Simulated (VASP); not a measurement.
Consider the following.

```
AlN
1.0
    0.00000     2.21018     2.14266
    2.19279     0.00000     2.14266
    2.19279     2.21018     0.00000
Al N
1 1
Direct
  0.00000   0.00000   0.00000
  0.24204   0.25796   0.25796
```

The numbers are results of PBE GGA, VASP's PBE PAW potentials (set 64) (plane waves; VASP), not measurements. Run with 520 eV cut-off, 9×9×9 Γ-centred mesh, Gaussian smearing of 0.050 eV, potentials Al N.

**Question.** What does the run give for the energy per atom (σ→0), pressure?

**Answer.** 
The energy per atom (σ→0) is -715.2 kJ/mol-atom and the pressure is 5.35 GPa.

The absolute energy has meaning only against runs of the same code, potentials and settings.

The compound is AlN in the zinc blende structure, a metastable form; wurtzite is the usual one. The cell was not relaxed at this level, atoms are displaced from their ideal sites.
